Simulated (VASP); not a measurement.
These are PBE GGA, VASP's PBE PAW potentials (set 64) (plane waves; VASP) values and carry that method's errors.

VASP ran on this input.

### KPOINTS
```
Automatic mesh
0
Gamma
8 8 8
0 0 0
```

POSCAR:
```
CdS
1.0
  0.0000000000   2.7553267885   2.7553267885
  2.7553267885   0.0000000000   2.7553267885
  2.7553267885   2.7553267885   0.0000000000
Cd S
1 1
Cartesian
  2.7553267885   5.5106535770   2.7553267885
  1.3776633943   1.3776633943   1.3776633943
```

**INCAR**
```
! general
SYSTEM   =  CdS
PREC     =  Accurate
ENCUT    =  500   ! plane-wave cut-off (eV)
LREAL    =  .FALSE.
LASPH    =  .TRUE.

! electronic loop
EDIFF    =  1E-6
NELM     =  100   ! most electronic steps
ALGO     =  Normal
LMAXMIX  =  4   ! l cut-off of mixed one-centre charges

! smearing
ISMEAR   =  0   ! Gaussian
SIGMA    =  0.05   ! width (eV)

! functional
GGA      =  PE   ! PBE

! ions
IBRION   =  2
NSW      =  40
ISIF     =  3   ! ions, shape and volume
EDIFFG   =  -0.02   ! ionic stop
PSTRESS  =  200   ! kbar

! output
LWAVE    =  .FALSE.
LCHARG   =  .FALSE.
```

POTCAR, in this order: Cd S (PBE.64 set). Program: vasp_std.

Output

### OSZICAR
```
       N       E                     dE             d eps       ncg     rms          rms(c)
DAV:   1     0.112690577166E+03    0.11269E+03   -0.93366E+03   762   0.126E+03
DAV:   2    -0.175372250919E+01   -0.11444E+03   -0.10979E+03   849   0.305E+02
DAV:   3    -0.613740460548E+01   -0.43837E+01   -0.43736E+01   934   0.628E+01
DAV:   4    -0.616653680782E+01   -0.29132E-01   -0.29129E-01   834   0.505E+00
DAV:   5    -0.616693645115E+01   -0.39964E-03   -0.39964E-03   889   0.581E-01    0.124E+01
DAV:   6    -0.564210320830E+01    0.52483E+00   -0.10050E+00  1100   0.162E+01    0.915E+00
DAV:   7    -0.561572067409E+01    0.26383E-01   -0.30596E-01   789   0.459E+00    0.378E+00
DAV:   8    -0.561505717566E+01    0.66350E-03   -0.34912E-02   844   0.305E+00    0.504E-01
DAV:   9    -0.561478136527E+01    0.27581E-03   -0.46213E-03   854   0.129E+00    0.139E-01
DAV:  10    -0.561483659982E+01   -0.55235E-04   -0.36486E-04   814   0.308E-01    0.588E-02
DAV:  11    -0.561487397723E+01   -0.37377E-04   -0.65717E-05   779   0.944E-02    0.294E-02
DAV:  12    -0.561488158403E+01   -0.76068E-05   -0.49816E-05   855   0.111E-01    0.144E-02
DAV:  13    -0.561488053729E+01    0.10467E-05   -0.10032E-05   853   0.516E-02    0.149E-03
DAV:  14    -0.561488058892E+01   -0.51630E-07   -0.57141E-07   442   0.762E-03
   1 F= -.39249718E+00 E0= -.39249718E+00  d E =-.392497E+00
```

File OUTCAR:
```
------------------------ aborting loop because EDIFF is reached ----------------------------------------
  FORCE on cell =-STRESS in cart. coord.  units (eV):
  Direction    XX          YY          ZZ          XY          YZ          ZX
  --------------------------------------------------------------------------------------
  Total        5.2112187      5.2112187      5.2112187     -0.0000000      0.0000000      0.0000000
  in kB      199.5724278    199.5724278    199.5724278     -0.0000000      0.0000000      0.0000000
  external PRESSURE =      -0.4275722 kB  Pullay stress =     200.0000000 kB
  volume of cell :       41.84
      direct lattice vectors                 reciprocal lattice vectors
     0.000000000  2.755326789  2.755326789    -0.181466678  0.181466678  0.181466678
     2.755326789  0.000000000  2.755326789     0.181466678 -0.181466678  0.181466678
     2.755326789  2.755326789  0.000000000     0.181466678  0.181466678 -0.181466678
  FREE ENERGIE OF THE ION-ELECTRON SYSTEM (eV)
  ---------------------------------------------------
  free  energy   TOTEN  =        -5.6148805889 eV

  energy  without entropy=       -5.6148805889  energy(sigma->0) =       -5.61488059
  enthalpy is  TOTEN    =        -0.3924971824 eV   P V=        5.2223834065

 reached required accuracy - stopping structural energy minimisation
```
(Selected blocks of OUTCAR.)

**OUTCAR**
```
 val. band max:        2.9686719731   @ k =   0.0000   0.0000   0.0000

 cond. band min:       4.4652193733   @ k =   0.0000   0.0000   0.0000


 Fermi energy:         3.1937297809

 k-point     1 :       0.0000    0.0000    0.0000
  band No.  band energies     occupation
      1     -10.6243      2.00000
      2      -5.5868      2.00000
      3      -5.5868      2.00000
      4      -5.5868      2.00000
      5      -4.8341      2.00000
      6      -4.8341      2.00000
      7       2.9687      2.00000
      8       2.9687      2.00000
      9       2.9687      2.00000
     10       4.4652      0.00000
     11       9.3896      0.00000
     12       9.3896      0.00000
     13       9.3896      0.00000

 k-point     2 :       0.1250    0.0000    0.0000
  band No.  band energies     occupation
      1     -10.5363      2.00000
      2      -5.5528      2.00000
      3      -5.5528      2.00000
      4      -5.5303      2.00000
      5      -4.8364      2.00000
      6      -4.8364      2.00000
      7       1.8215      2.00000
      8       2.7988      2.00000
      9       2.7988      2.00000
     10       5.3102      0.00000
     11       9.1999      0.00000
     12       9.6381      0.00000
     13       9.6381      0.00000

 k-point     3 :       0.2500    0.0000    0.0000
  band No.  band energies     occupation
      1     -10.3215      2.00000
      2      -5.4791      2.00000
      3      -5.4791      2.00000
      4      -5.2986      2.00000
      5      -4.8286      2.00000
      6      -4.8286      2.00000
      7       0.0322      2.00000
      8       2.4204      2.00000
      9       2.4204      2.00000
     10       6.0675      0.00000
     11       9.4150      0.00000
     12       9.9985      0.00000
     13       9.9985      0.00000

 k-point     4 :       0.3750    0.0000    0.0000
  band No.  band energies     occupation
      1     -10.1068      2.00000
      2      -5.4229      2.00000
      3      -5.4229      2.00000
...
```

The compound is CdS in the zinc blende structure, a metastable form at ambient pressure, where wurtzite is the usual one. It was relaxed first under an external pressure of 20 GPa, and this run keeps that pressure. Real CdS turns to rock salt well below it, so the squeezed zinc blende cell is hypothetical.
